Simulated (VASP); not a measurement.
# Rb2NaSrS2 (a cell with a defect) in VASP: further runs, part 3 of 3

VASP 6.6.1.

### Step 5. Molecular dynamics, PBE

INCAR reads:

```
ALGO = Normal ; EDIFF = 1E-5
ENCUT = 520 ; GGA = PE
IBRION = 0 ; ISIF = 2
ISMEAR = -1 ; ISYM = 0
LASPH = T ; LCHARG = F
LREAL = F ; LWAVE = F
MDALGO = 2 ; NBANDS = 32
NELM = 100 ; NELMIN = 4
NSW = 40 ; POTIM = 1.0
PREC = Accurate ; RANDOM_SEED = 573853 0 0
SIGMA = 0.05 ; SMASS = 0
TEBEG = 300.0 ; TEEND = 300.0
```

KPOINTS reads:

```
k-points
0
Gamma
  3 3 2
```

POSCAR reads:

```
Rb2NaSrS2
1.0
    4.7763890000     -0.0091710000      0.0155720000
   -0.0091710000      4.7473680000     -0.0148600000
    0.0250650000     -0.0239200000      7.6948720000
Rb Na Sr S
2 1 1 2
Direct
    0.0112070000      0.5335590000      0.6125670000
    0.5121710000      0.0323400000      0.3308700000
    0.9868040000      0.0349230000      0.0111690000
    0.4905380000      0.5009320000      0.0065960000
    0.9394330000      0.4987350000      0.2175370000
    0.5072840000      0.9949140000      0.7956390000
```

Potentials or basis: VASP PAW PBE potentials, release 64 (Rb_sv, Na_pv, Sr_sv, S).

Run with:

```sh
$ cat potpaw_PBE.64/Rb_sv/POTCAR potpaw_PBE.64/Na_pv/POTCAR potpaw_PBE.64/Sr_sv/POTCAR potpaw_PBE.64/S/POTCAR > POTCAR
$ mpirun -np 1 vasp_std > vasp.out
```

OUTCAR:

```text
EDIFF = 1E-5
   ENCUT = 520
   GGA = PE
   IBRION = 0
   ISIF = 2
   ISMEAR = -1
   ISYM = 0
   LASPH = T
   LREAL = F
   NELM = 100
   NELMIN = 4
   NSW = 40
   POTIM = 1.0
   PREC = Accurate
   TEBEG = 300.0

 ion  position               nearest neighbor table
   1  0.011  0.534  0.613-   5 3.06   6 3.52   6 3.54   6 3.78   6 3.78   4 3.82   3 3.87   3 3.89
                             4 3.91   2 4.00   2 4.00   2 4.00   2 4.02   4 5.18   4 5.30
   2  0.512  0.032  0.331-   5 3.13   3 3.33   4 3.36   5 3.37   3 3.53   4 3.54   6 3.58   5 3.64
                             5 3.82   1 4.00   1 4.00   1 4.00   1 4.02   6 4.12
   3  0.987  0.035  0.011-   5 2.72   4 3.25   4 3.26   2 3.33   4 3.46   4 3.50   2 3.53   1 3.87
                             1 3.89
   4  0.491  0.501  0.007-   5 2.70   6 2.86   6 2.89   5 3.08   3 3.25   3 3.26   2 3.36   3 3.46
                             3 3.50   2 3.54   1 3.82   1 3.91   1 5.18   1 5.30
   5  0.939  0.499  0.218-   4 2.70   3 2.72   1 3.06   4 3.08   2 3.13   2 3.37   2 3.64   2 3.82

   6  0.507  0.995  0.796-   4 2.86   4 2.89   1 3.52   1 3.54   2 3.58   1 3.78   1 3.78   2 4.12

IMPORTANT INFORMATION: All symmetrisations will be switched off!
NOSYMM: (Re-)initialisation of all symmetry stuff for point group C_1.

----------------------------------------------------------------------------------------

                                     Primitive cell

  volume of cell :     174.4792

  direct lattice vectors                    reciprocal lattice vectors
     4.776389000 -0.009171000  0.015572000     0.209366174  0.000402324 -0.000680731
    -0.009171000  4.747368000 -0.014860000     0.000402324  0.210645857  0.000653496
[... 267 lines left out ...]
% ion-electron   TOTEN  =       -18.164846  see above
  kinetic energy EKIN   =         0.180564
  kin. lattice  EKIN_LAT=         0.000000  (temperature  279.38 K)
  nose potential ES     =        -0.000251
  nose kinetic   EPS    =         0.000012
  ---------------------------------------------------
  total energy   ETOTAL =       -17.984521 eV

[... ionic steps 4 to 37 ...]

--------------------------------------- Ionic step       38  -------------------------------------------

 number of electron      47.0000001 magnetization

------------------------ aborting loop because EDIFF is reached ----------------------------------------
[... 95 lines left out ...]
--------------------------------------- Ionic step       40  -------------------------------------------

 number of electron      47.0000004 magnetization

 Free energy of the ion-electron system (eV)
  ---------------------------------------------------
  ext. energy  EPLUGINS =         0.00000000
  ---------------------------------------------------
  free energy    TOTEN  =       -18.34990056 eV

  energy without entropy =      -18.32378488  energy(sigma->0) =      -18.33684272

 E-fermi :   4.3992     XC(G=0):  -8.3558

 val. band max:        4.2971726155   @ k =   0.3333   0.3333  -0.0000
 cond. band min:       4.4572693426   @ k =  -0.0000   0.3333   0.0000
 fundamental gap:      0.1600967271
 Fermi energy:         4.3992067846

 k-point     1 :       0.0000    0.0000    0.0000
  band No.  band energies     occupation
      1     -32.3539      2.00000
      2     -25.2822      2.00000
      3     -25.0266      2.00000
      4     -21.5434      2.00000
      5     -21.5371      2.00000
      6     -21.5182      2.00000
[... 378 lines left out ...]
  ENERGY OF THE ELECTRON-ION-THERMOSTAT SYSTEM (eV)
  ---------------------------------------------------
% ion-electron   TOTEN  =       -18.349901  see above
  kinetic energy EKIN   =         0.138972
  kin. lattice  EKIN_LAT=         0.000000  (temperature  215.03 K)
  nose potential ES     =         0.192967
  nose kinetic   EPS    =         0.033547
  ---------------------------------------------------
  total energy   ETOTAL =       -17.984415 eV
```

OSZICAR:

```text
N       E                     dE             d eps       ncg     rms          rms(c)
DAV:   1     0.358956686334E+03    0.35896E+03   -0.20260E+04   640   0.136E+03
[... 241 lines left out ...]
     39 T=   226. E= -.17984392E+02 F= -.18343612E+02 E0= -.18330549E+02  EK= 0.14633E+00 SP= 0.17E+00 SK= 0.38E-01
       N       E                     dE             d eps       ncg     rms          rms(c)
DAV:   1    -0.183499004124E+02   -0.62885E-02   -0.41358E-04   352   0.516E-01    0.124E-03
DAV:   2    -0.183499005297E+02   -0.11723E-06   -0.13917E-06   552   0.501E-03    0.510E-04
DAV:   3    -0.183499005534E+02   -0.23761E-07   -0.21520E-07   392   0.253E-03    0.400E-04
DAV:   4    -0.183499005606E+02   -0.71300E-08   -0.83827E-08   344   0.143E-03
     40 T=   215. E= -.17984415E+02 F= -.18349901E+02 E0= -.18336843E+02  EK= 0.13897E+00 SP= 0.19E+00 SK= 0.34E-01
```

Run time: 5.1 min. Hardware: 1 thread of Intel Xeon 6975P-C (Granite Rapids), shared host; peak memory 0.38 GiB.

Step by step:
| step | potential energy change (eV) | largest force (eV/Å) | pressure (GPa) | volume (Å³) | temperature (K) |
| --- | --- | --- | --- | --- | --- |
| 1 | 0.0000 | 1.1247 | 4.86 | 174.48 | 297 |
| 2 | 0.0069 | 1.1570 | 4.88 | 174.48 | 289 |
| 3 | 0.0135 | 1.2013 | 4.93 | 174.48 | 279 |
| 4 | 0.0198 | 1.2438 | 4.95 | 174.48 | 270 |
| 5 | 0.0257 | 1.2841 | 4.98 | 174.48 | 263 |
| 6 | 0.0311 | 1.3210 | 5.01 | 174.48 | 257 |
| 7 | 0.0359 | 1.3568 | 5.02 | 174.48 | 252 |
| 8 | 0.0401 | 1.3905 | 5.05 | 174.48 | 250 |
| 9 | 0.0436 | 1.4216 | 5.07 | 174.48 | 249 |
| 10 | 0.0463 | 1.4486 | 5.10 | 174.48 | 251 |
| 11 | 0.0482 | 1.4725 | 5.11 | 174.48 | 255 |
| 12 | 0.0492 | 1.4924 | 5.13 | 174.48 | 262 |
| 13 | 0.0492 | 1.5094 | 5.14 | 174.48 | 271 |
| 14 | 0.0482 | 1.5225 | 5.15 | 174.48 | 283 |
| 15 | 0.0462 | 1.5310 | 5.16 | 174.48 | 297 |
| 16 | 0.0431 | 1.5350 | 5.16 | 174.48 | 314 |
| 17 | 0.0388 | 1.5341 | 5.17 | 174.48 | 332 |
| 18 | 0.0334 | 1.5293 | 5.17 | 174.48 | 353 |
| 19 | 0.0269 | 1.5196 | 5.16 | 174.48 | 374 |
| 20 | 0.0194 | 1.5056 | 5.16 | 174.48 | 395 |
| 21 | 0.0108 | 1.4867 | 5.15 | 174.48 | 415 |
| 22 | 0.0014 | 1.4635 | 5.15 | 174.48 | 432 |
| 23 | -0.0088 | 1.4367 | 5.14 | 174.48 | 447 |
| 24 | -0.0197 | 1.4067 | 5.13 | 174.48 | 456 |
| 25 | -0.0309 | 1.3741 | 5.12 | 174.48 | 460 |
| 26 | -0.0425 | 1.3394 | 5.11 | 174.48 | 459 |
| 27 | -0.0541 | 1.3032 | 5.10 | 174.48 | 452 |
| 28 | -0.0656 | 1.2665 | 5.09 | 174.48 | 440 |
| 29 | -0.0770 | 1.2300 | 5.07 | 174.48 | 423 |
| 30 | -0.0880 | 1.1943 | 5.07 | 174.48 | 403 |
| 31 | -0.0986 | 1.1598 | 5.05 | 174.48 | 381 |
| 32 | -0.1087 | 1.1270 | 5.05 | 174.48 | 358 |
| 33 | -0.1183 | 1.0962 | 5.04 | 174.48 | 335 |
| 34 | -0.1274 | 1.0677 | 5.04 | 174.48 | 313 |
| 35 | -0.1359 | 1.0416 | 5.03 | 174.48 | 292 |
| 36 | -0.1439 | 1.0180 | 5.03 | 174.48 | 273 |
| 37 | -0.1515 | 0.9967 | 5.02 | 174.48 | 255 |
| 38 | -0.1586 | 0.9776 | 5.02 | 174.48 | 240 |
| 39 | -0.1652 | 0.9608 | 5.01 | 174.48 | 226 |
| 40 | -0.1715 | 0.9460 | 5.01 | 174.48 | 215 |

Caveat: the k mesh is coarse (spacing up to 0.44 Å⁻¹), so the values aren't converged.
